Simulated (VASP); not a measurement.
# A metal, barrier and metal stack: ZrN/WSe2/ZrN, part 3 of 3

Wanted: work functions of both faces and the states inside the barrier.

VASP 6.6.1; PBE, no spin polarisation; plane waves and PAW (Zr_sv, N, Se, W).

So far. Step 3 (Going on with the relaxation): The run ended after 6 ionic steps, 0.003 eV below its first step, once the forces on the free atoms met EDIFFG = -0.03.

**4. Vacuum level and density of states**

A static run writes the electrostatic potential without exchange and correlation (LVHAR), which is flat in the vacuum and gives the level to count from. The dipole correction cancels the field that unlike faces would set up across the vacuum.

Contents of INCAR:

```
SYSTEM = Zr2WSe2N2
PREC = Normal
ENCUT = 400
EDIFF = 1E-06
NELM = 120
ISMEAR = -1
SIGMA = 0.1
LREAL = Auto
ALGO = Fast
GGA = PE
NBANDS = 84
LORBIT = 11
LWAVE = .FALSE.
LCHARG = .TRUE.
IDIPOL = 3
LDIPOL = .TRUE.
DIPOL = 0.5 0.5 0.5
LVHAR = .TRUE.
LVACPOTAV = .TRUE.
LELF = .TRUE.
NEDOS = 1500
```

Contents of POSCAR:

```
Zr2WSe2N2
1.0
    3.3000000000      0.0000000000      0.0000000000
   -1.6500000000      2.8578838325      0.0000000000
    0.0000000000      0.0000000000     39.5463160094
Zr N Se W
4 4 4 2
Direct
    0.3333333300      0.6666666700      0.1940439683
    0.0000000000      0.0000000000      0.2634243386
    0.0000000000      0.0000000000      0.7362539827
    0.6666666700      0.3333333300      0.8055962866
    0.6666666700      0.3333333300      0.2200236671
    0.3333333300      0.6666666700      0.2824482473
    0.6666666700      0.3333333300      0.7171480567
    0.3333333300      0.6666666700      0.7795684094
    0.6666666700      0.3333333300      0.3665311725
    0.6666666700      0.3333333300      0.4516240229
    0.3333333300      0.6666666700      0.5488805253
    0.3333333300      0.6666666700      0.6339599479
    0.3333333300      0.6666666700      0.4090702377
    0.0000000000      0.0000000000      0.5914271372
```

Contents of KPOINTS:

```
Automatic mesh
0
Gamma
9 9 1
0 0 0
```

Potentials, in the order of the species: Zr_sv, N, Se and W (PBE family, release 64).

Run with:

```console
$ mpirun -np 4 vasp_std
```

What it wrote:

```text
[banner, memory and clock lines left out]
running    4 mpi-ranks, on    1 nodes
 distrk:  each k-point on    4 cores,    1 groups
 distr:  one band on    1 cores,    4 groups

 POSCAR found type information on POSCAR ZrN SeW
 POSCAR found :  4 types and      14 ions
 LDA part: xc-table for (Slater+PW92), standard interpolation
 POSCAR, INCAR and KPOINTS ok, starting setup
 FFT: planning ... GRIDC
 FFT: planning ... GRID_SOFT
 FFT: planning ... GRID
 WAVECAR not read
 entering main loop
       N       E                     dE             d eps       ncg     rms          rms(c)
DAV:   1     0.753983721594E+03    0.75398E+03   -0.42805E+04  2152   0.913E+02
DAV:   2    -0.550318730263E+02   -0.80902E+03   -0.76745E+03  2456   0.288E+02
DAV:   3    -0.130780037088E+03   -0.75748E+02   -0.74216E+02  2776   0.769E+01
DAV:   4    -0.137459470345E+03   -0.66794E+01   -0.66220E+01  3320   0.182E+01
DAV:   5    -0.137814554286E+03   -0.35508E+00   -0.35496E+00  2904   0.313E+00    0.544E+01
RMM:   6    -0.121070727209E+03    0.16744E+02   -0.50440E+01  2333   0.156E+01    0.219E+01
RMM:   7    -0.133488640486E+03   -0.12418E+02   -0.89627E+00  2451   0.822E+00    0.178E+01
RMM:   8    -0.437044020765E+03   -0.30356E+03   -0.81691E+01  3119   0.109E+01    0.583E+01
RMM:   9    -0.426283643408E+03    0.10760E+02   -0.84523E+01  3232   0.105E+01    0.559E+01
RMM:  10    -0.128211814703E+03    0.29807E+03   -0.10203E+01  2866   0.566E+00    0.136E+01
RMM:  11    -0.149070892741E+03   -0.20859E+02   -0.55762E+00  2891   0.447E+00    0.201E+01
RMM:  12    -0.119277293154E+03    0.29794E+02   -0.13422E+00  2594   0.262E+00    0.588E+00
RMM:  13    -0.120275255668E+03   -0.99796E+00   -0.54175E-01  2806   0.159E+00    0.648E+00
RMM:  14    -0.118562060929E+03    0.17132E+01   -0.25314E-01  2954   0.113E+00    0.399E+00
RMM:  15    -0.118463078696E+03    0.98982E-01   -0.14856E-01  3117   0.777E-01    0.338E+00
RMM:  16    -0.118241587036E+03    0.22149E+00   -0.54674E-02  3191   0.504E-01    0.249E+00
RMM:  17    -0.118217645503E+03    0.23942E-01   -0.40002E-02  3140   0.469E-01    0.215E+00
RMM:  18    -0.118180663075E+03    0.36982E-01   -0.13405E-01  3303   0.841E-01    0.185E+00
RMM:  19    -0.118082224883E+03    0.98438E-01   -0.17029E-02  3104   0.330E-01    0.113E+00
RMM:  20    -0.118044661172E+03    0.37564E-01   -0.14677E-02  3237   0.277E-01    0.733E-01
RMM:  21    -0.118021052496E+03    0.23609E-01   -0.88541E-03  3294   0.195E-01    0.573E-01
RMM:  22    -0.117998230381E+03    0.22822E-01   -0.72261E-03  3290   0.175E-01    0.276E-01
RMM:  23    -0.117986385869E+03    0.11845E-01   -0.39434E-03  3393   0.118E-01    0.243E-01
RMM:  24    -0.117974045972E+03    0.12340E-01   -0.44439E-03  3392   0.111E-01    0.202E-01
RMM:  25    -0.117967078407E+03    0.69676E-02   -0.25568E-03  3307   0.896E-02    0.126E-01
RMM:  26    -0.117963383603E+03    0.36948E-02   -0.22501E-03  3402   0.760E-02    0.962E-02
RMM:  27    -0.117962546199E+03    0.83740E-03   -0.14432E-03  3416   0.619E-02    0.596E-02
RMM:  28    -0.117962467037E+03    0.79162E-04   -0.25771E-04  3546   0.340E-02    0.389E-02
RMM:  29    -0.117962549675E+03   -0.82639E-04   -0.13176E-04  3512   0.233E-02    0.331E-02
RMM:  30    -0.117962525200E+03    0.24475E-04   -0.67287E-05  3362   0.176E-02    0.140E-02
WARNING in EDDRMM: call to ZHEGV failed, returncode =   6  3      9
RMM:  31    -0.117962597772E+03   -0.72572E-04   -0.48975E-05  3349   0.136E-02    0.201E-02
WARNING in EDDRMM: call to ZHEGV failed, returncode =   8  4     11
RMM:  32    -0.117962601024E+03   -0.32518E-05   -0.19709E-05  3256   0.970E-03    0.207E-02
WARNING in EDDRMM: call to ZHEGV failed, returncode =   6  3     12
WARNING in EDDRMM: call to ZHEGV failed, returncode =   8  4     10
RMM:  33    -0.117962592198E+03    0.88257E-05   -0.12322E-05  3034   0.706E-03    0.111E-02
RMM:  34    -0.117962629151E+03   -0.36953E-04   -0.82524E-06  2997   0.602E-03    0.110E-02
RMM:  35    -0.117962631424E+03   -0.22732E-05   -0.88318E-06  2976   0.535E-03    0.442E-03
RMM:  36    -0.117962649638E+03   -0.18214E-04   -0.42354E-06  2664   0.383E-03    0.385E-03
RMM:  37    -0.117962654158E+03   -0.45202E-05   -0.13902E-06  1789   0.250E-03    0.344E-03
RMM:  38    -0.117962655052E+03   -0.89357E-06   -0.67814E-07  1516   0.196E-03
|                                                                             |
|           W    W    AA    RRRRR   N    N  II  N    N   GGGG   !!!           |
|           W    W   A  A   R    R  NN   N  II  NN   N  G    G  !!!           |
|           W    W  A    A  R    R  N N  N  II  N N  N  G       !!!           |
|           W WW W  AAAAAA  RRRRR   N  N N  II  N  N N  G  GGG   !            |
|           WW  WW  A    A  R   R   N   NN  II  N   NN  G    G                |
|           W    W  A    A  R    R  N    N  II  N    N   GGGG   !!!           |
|                                                                             |
|     Did not find any points to average over, which means that no vacuum     |
|     field-free region was found. Please increase the size of  your cell     |
|     in the dimension of the dipole correction to obtain accurate            |
|     workfunction values.                                                    |
|                                                                             |

   1 F= -.11796266E+03 E0= -.11785410E+03  d E =-.217101E+00
```

Wall time 74 s (4 MPI ranks of Intel Xeon 6975P-C (Granite Rapids), shared host); peak memory 0.7 GiB; 4.9 min of CPU time.

Parts of OUTCAR (step 4):

```text
The static configuration has the point symmetry C_3v.

 Found     12 irreducible k-points:

   k-points           NKPTS =     12   k-points in BZ     NKDIM =     12   number of bands    NBANDS=     84

   NELECT =     104.0000    total number of electrons

 dipolmoment           0.000000      0.000000     -0.000017 electrons x Angstroem

 E-fermi :   2.8630

 k-point     1 :       0.0000    0.0000    0.0000
  band No.  band energies     occupation
    ...
     48       1.5078      2.00000
     49       1.9334      1.99982
     50       1.9401      1.99980
     51       2.2660      1.99491
     52       2.5652      1.90318
     53       4.0255      0.00002
     54       4.0256      0.00002
     55       4.0271      0.00002
     56       4.0271      0.00002
     57       4.6766      0.00000
    ...

 k-point     2 :       0.1111   -0.0000    0.0000
  band No.  band energies     occupation
    ...
     48       1.6554      1.99999
     49       2.1419      1.99852
     50       2.1697      1.99805
     51       2.2430      1.99595
     52       2.4354      1.97258
     53       3.6680      0.00064
     54       3.6710      0.00062
     55       3.9823      0.00003
     56       3.9830      0.00003
     57       4.5394      0.00000
    ...

  Total        3.0171032      3.0171032     -1.2810722      0.0000000      0.0000000      0.0000000
  in kB       12.9609313     12.9609313     -5.5032550      0.0000000      0.0000000      0.0000000
  external PRESSURE =       6.8062025 kB  Pullay stress =       0.0000000 kB

 POSITION                                       TOTAL-FORCE (eV/Angst)
 -----------------------------------------------------------------------------------
     -0.00000      1.90526      7.67372        -0.000000      0.000000     -0.010958
      0.00000      0.00000     10.41746         0.000000     -0.000000     -0.010851
      0.00000      0.00000     29.11613         0.000000     -0.000000      0.015582
      1.65000      0.95263     31.85837         0.000000     -0.000000      0.013748
      1.65000      0.95263      8.70113         0.000000      0.000000     -0.006106
     -0.00000      1.90526     11.16979        -0.000000      0.000000     -0.012580
      1.65000      0.95263     28.36056        -0.000000      0.000000      0.022953
     -0.00000      1.90526     30.82906         0.000000     -0.000000      0.009486
      1.65000      0.95263     14.49496         0.000000     -0.000000     -0.000191
      1.65000      0.95263     17.86007         0.000000     -0.000000     -0.000304
     -0.00000      1.90526     21.70620         0.000000     -0.000000     -0.015008
     -0.00000      1.90526     25.07078         0.000000      0.000000     -0.002693
     -0.00000      1.90526     16.17722         0.000000     -0.000000      0.001475
      0.00000      0.00000     23.38876         0.000000     -0.000000     -0.004552
 -----------------------------------------------------------------------------------
    total drift:                               -0.000001     -0.000005     -0.021110

  FREE ENERGIE OF THE ION-ELECTRON SYSTEM (eV)
  ---------------------------------------------------
  free  energy   TOTEN  =      -117.9626550517 eV

  energy  without entropy=     -117.7455539483  energy(sigma->0) =     -117.85410450

 vacuum level on the upper side and lower side of the slab         7.460         7.459

 total charge
# of ion       s       p       d       tot
------------------------------------------
    1        2.187   6.005   1.641   9.833
    2        2.195   6.039   1.676   9.910
    3        2.195   6.039   1.675   9.909
    4        2.187   6.005   1.640   9.831
    5        1.271   2.385   0.000   3.656
    6        1.295   2.426   0.000   3.721
    7        1.295   2.424   0.000   3.720
    8        1.271   2.384   0.000   3.655
    9        1.477   2.343   0.067   3.886
   10        1.475   2.346   0.067   3.888
   11        1.475   2.347   0.067   3.888
   12        1.477   2.343   0.067   3.887
   13        0.534   0.613   4.165   5.311
   14        0.534   0.613   4.165   5.312
--------------------------------------------------
tot         20.868  44.310  15.229  80.406

[... 6 parts as in an earlier step ...]

[... 6 further parts left out ...]
```

This step gave:

```
electronic cycles                          : 38
DOS at the Fermi level                     : 6.279 states/eV/cell
dipole moment                              : 0, 0, -1.70e-5 e·Å
vacuum levels                              : 7.494, 7.495 eV
work functions of the upper and lower face : 4.631, 4.632 eV
```

The density of states has structure finer than the step of the table below, so its rows give means over 0.5 eV, whole bins alone (the curve runs from -12.0 to 8.00 eV). Peaks (eV: height): total -5.78: 11.5, -4.73: 15.6, -2.25: 13.2, 2.45: 18.6; Zr d 1.36: 3.86, 2.58: 6.14, 3.63: 5.51, 5.10: 4.63; N p -5.78: 2.43, -4.77: 4.57, -4.10: 2.30, -2.75: 3.20; Se p -5.28: 1.72, -4.35: 1.77, -3.38: 2.34, -2.17: 3.40; W d -2.25: 2.41, -0.86: 2.81, 2.41: 5.76, 4.09: 2.28.

Table of density of states by energy, zero at the Fermi level; means over each step; values in states/eV/cell:

| energy (eV) | total | Zr d | N p | Se p | W d |
| --- | --- | --- | --- | --- | --- |
| -7.5 | 2.1e-5 | 0 | 0 | 0 | 0 |
| -7.0 | 0.0242 | 2.7e-4 | 7.6e-4 | 0.00650 | 0.00231 |
| -6.5 | 1.38 | 0.0490 | 0.107 | 0.315 | 0.111 |
| -6.0 | 7.74 | 0.747 | 1.56 | 0.883 | 0.390 |
| -5.5 | 9.17 | 0.775 | 1.57 | 1.46 | 0.914 |
| -5.0 | 12.6 | 1.79 | 3.35 | 1.29 | 0.778 |
| -4.5 | 12.1 | 1.58 | 2.75 | 1.65 | 0.963 |
| -4.0 | 9.88 | 1.34 | 1.97 | 1.42 | 1.11 |
| -3.5 | 8.74 | 0.888 | 1.44 | 1.90 | 1.28 |
| -3.0 | 9.53 | 1.09 | 2.28 | 1.47 | 1.59 |
| -2.5 | 10.8 | 0.882 | 2.70 | 1.82 | 1.54 |
| -2.0 | 8.95 | 0.179 | 0.850 | 2.79 | 1.83 |
| -1.5 | 4.48 | 0.0183 | 0.0301 | 1.68 | 1.22 |
| -1.0 | 5.46 | 0.0876 | 0.0219 | 1.30 | 2.29 |
| -0.5 | 7.44 | 1.56 | 0.199 | 0.558 | 1.74 |
| 0.0 | 6.93 | 2.76 | 0.414 | 0.0579 | 0.238 |
| 0.5 | 4.20 | 1.89 | 0.458 | 0.00502 | 0.0143 |
| 1.0 | 4.22 | 2.18 | 0.360 | 0.0169 | 0.0789 |
| 1.5 | 7.72 | 2.95 | 0.494 | 0.314 | 1.27 |
| 2.0 | 11.2 | 2.88 | 0.371 | 0.902 | 4.00 |
| 2.5 | 17.2 | 5.58 | 0.678 | 1.36 | 5.17 |
| 3.0 | 12.1 | 4.94 | 0.398 | 0.963 | 2.70 |
| 3.5 | 11.0 | 5.15 | 0.694 | 0.740 | 1.40 |
| 4.0 | 7.30 | 1.91 | 0.353 | 1.07 | 1.82 |
| 4.5 | 8.45 | 2.74 | 0.542 | 0.516 | 1.13 |
| 5.0 | 9.26 | 4.22 | 0.884 | 0.0962 | 0.163 |
| 5.5 | 9.40 | 3.03 | 0.691 | 0.228 | 0.202 |
| 6.0 | 6.47 | 1.58 | 0.348 | 0.207 | 0.121 |
| 6.5 | 6.72 | 2.06 | 0.463 | 0.257 | 0.153 |
| 7.0 | 5.71 | 1.62 | 0.348 | 0.219 | 0.158 |
| 7.5 | 3.27 | 0.564 | 0.254 | 0.157 | 0.128 |

The planar average of the electrostatic potential oscillates, so the rows of the table below give means over windows of 1 Å about each position, cut where the curve ends. Its maxima inside the range that stand out by 2 % of the span (Å: eV): 9.3: -2.86, 12.6: 4.63, 15.4: -5.09, 16.9: -5.02, 19.8: 4.60, 22.6: -5.00, 24.2: -5.04, 26.9: 4.61, 30.2: -2.88. Its minima: 7.7: -18.1, 10.7: -18.6, 14.6: -10.4, 16.1: -8.85, 17.8: -10.4, 21.9: -10.4, 23.4: -8.85, 24.9: -10.4, 28.9: -18.5, 31.9: -18.1.

Zero at the Fermi level. Planar average of the electrostatic potential against height; means over each step:

| height (Å) | planar average of the electrostatic potential (eV) |
| --- | --- |
| 0 | 4.63 |
| 1 | 4.63 |
| 2 | 4.63 |
| 3 | 4.63 |
| 4 | 4.61 |
| 5 | 4.38 |
| 6 | 2.60 |
| 7 | -8.48 |
| 8 | -15.6 |
| 9 | -6.09 |
| 10 | -13.0 |
| 11 | -14.1 |
| 12 | 2.12 |
| 13 | 4.04 |
| 14 | -5.31 |
| 15 | -8.04 |
| 16 | -7.82 |
| 17 | -6.77 |
| 18 | -8.89 |
| 19 | 2.29 |
| 20 | 4.34 |
| 21 | -2.60 |
| 22 | -9.05 |
| 23 | -7.16 |
| 24 | -6.64 |
| 25 | -9.56 |
| 26 | 0.254 |
| 27 | 4.32 |
| 28 | -4.44 |
| 29 | -17.5 |
| 30 | -6.76 |
| 31 | -10.7 |
| 32 | -15.7 |
| 33 | -1.26 |
| 34 | 3.84 |
| 35 | 4.54 |
| 36 | 4.62 |
| 37 | 4.63 |
| 38 | 4.63 |
| 39 | 4.63 |

Density of states in the PAW spheres, an atom over height of the layer and energy from the Fermi level.

Ten even steps from '_' (0.00 states/eV) to '@' (1.58 states/eV), each cell a mean:
```
**....________________....**
%%__..________________..__%%
##________==____==________##
..______..%%....%%..______..
________::**::::**::________
________::==::::==::________
______..==**====**==..______
____::**==##====##==**::____
__..--%%::==::..==::%%--..__
____::++::++::::++::++::____
____::----==----==----::____
__..--==::==::::==::==--..__
..::------++----++------::..
==@@--..::--::::--::..--@@==
--%%::..::--::::--::..::%%--
::==..__::==::::==::__..==::
::++..__..--....--..__..++::
__..____............____..__
____________________________
____________________________
____________________________
____________________________
```
Columns: height of the layer (Å) from 7.7 to 31.9 (not evenly spaced); rows upwards: energy from the Fermi level (eV) from -7.9 to 0.5.

ELF in the ca plane at fractional y = 0.667, with atoms of Zr and N and Se and W within 0.2 Å of it. It is the smooth field of the valence electrons, not physical close to the nuclei.

Values, 5 rows by 16 columns, each cell a mean:
```
0.00 0.00 0.00 0.00 0.05 0.41 0.46 0.21 0.54 0.28 0.30 0.13 0.09 0.62 0.76 0.50
0.00 0.00 0.00 0.00 0.00 0.30 0.29 0.25 0.37 0.23 0.25 0.45 0.17 0.44 0.67 0.39
0.00 0.00 0.00 0.00 0.08 0.22 0.19 0.74 0.42 0.17 0.62 0.75 0.34 0.09 0.32 0.16
0.00 0.00 0.00 0.00 0.09 0.15 0.22 0.78 0.49 0.19 0.66 0.66 0.35 0.04 0.23 0.12
0.00 0.00 0.00 0.00 0.03 0.33 0.19 0.43 0.29 0.18 0.36 0.65 0.19 0.28 0.56 0.30
```
Columns run along c (16.0 Å, from fractional 0.00 to 0.41 of the cell), rows up along a (3.3 Å). Atoms in or near the plane, at fractional coordinates: Zr at (0.19, 0.33), N at (0.28, 0.33), W at (0.41, 0.33).

Electrostatic potential energy in the ca plane at fractional y = 0.667, with atoms of Zr and N and Se and W within 0.2 Å of it. With pseudopotentials it is smooth inside the atoms' cores, unlike the true potential.

Ten even steps from '0' (-47 eV) to '9' (8 eV), each cell a mean:
```
99999988888988656789999998778888898878999999
99999998888888655789999998778999998778999999
99999987788888767899999998888888888888999999
99999853247898888889999999988765678899999999
99998610004889986238999999998643457999999999
99998500002789982105999999997533357999999999
99998500003889984016999999998543357999999999
99998731026899887679999999998754568999999999
99999876578888877899999999888877788889999999
```
Columns run along c (16.0 Å, from fractional 0.12 to 0.53 of the cell; values clipped at the 3rd and 97th percentile), rows up along a (3.3 Å). Atoms in or near the plane, at fractional coordinates: Zr at (0.19, 0.33), N at (0.28, 0.33), W at (0.41, 0.33).

Valence density in the ca plane at fractional y = 0.667, with atoms of Zr and N and Se and W within 0.2 Å of it. It is the smooth field of the valence electrons, not physical close to the nuclei.

Ten steps, logarithmic in the rise over the least value, from '0' (0.0 e/Å³) to '9' (5.3 e/Å³), each cell a mean:
```
00000000000000001122334443345532110123444443
00000000000000001122334444445532100123455443
00000000000000001123344443344443210113444444
00000000000000001135676433234565321012334444
00000000000000001247998532235787531001233455
00000000000000001258999632236898631001123455
00000000000000001258998632235788631001223455
00000000000000001136887432235676421011233445
00000000000000001123554433334554210012344444
```
Columns run along c (16.0 Å, from fractional 0.00 to 0.41 of the cell), rows up along a (3.3 Å). Atoms in or near the plane, at fractional coordinates: Zr at (0.19, 0.33), N at (0.28, 0.33), W at (0.41, 0.33).

The map of layer states is cut here 0.5 eV above the Fermi level, so it leaves out the states above that.

The vacuum level lies 4.63 eV above the Fermi level at the upper face; both faces agree, as the slab has next to no dipole.

The program found no field-free point at its default tolerance, and its printed vacuum level lies off the flat part of the planar average, by -0.03 eV at the upper face; the levels here are read from the flat part.

On this mesh the fine structure of the density of states is sampling noise, and high empty states may be cut by the number of bands.

**5. Putting the energies together**

This step: slab, PBE; plane waves and PAW (VASP 6.6.1).

This step runs nothing: it gathers the runs above.

**6. Outcome**

| Item | Value |
| --- | --- |
| work function of the clean slab | 4.63 eV |
| work function of the lower face | 4.63 eV |

In words: The work function is 4.63 eV at both faces. At the Fermi level the layers hold between 0.021 and 1.2 states/eV an atom; the least lies at a height of 14.5 Å. The atom that ends on top (Zr) moved outwards by 0.31 Å, counted from the mean of all atoms. Spin-orbit coupling is left out, which matters for the heavy elements here. The cell in the plane was kept as given and was not relaxed here.

[Lines on the potential files, build, host, timing and source positions are cut from VASP's logs without a mark.]

[Logs are printed without paths, hosts, clocks, repeated set-up lines and the standing remarks that a program may print on its own settings, such as how far it seeks lower states.]

[Hosts, paths, dates, database ids (printed as entryN), source tags and the programs' standing remarks are cut or masked in the printed files.]

[Runs that stopped without an error message from VASP are left out.]

[In band tables of VASP the shares of atoms and orbitals are scaled to a sum of 1 inside the atoms' spheres.]
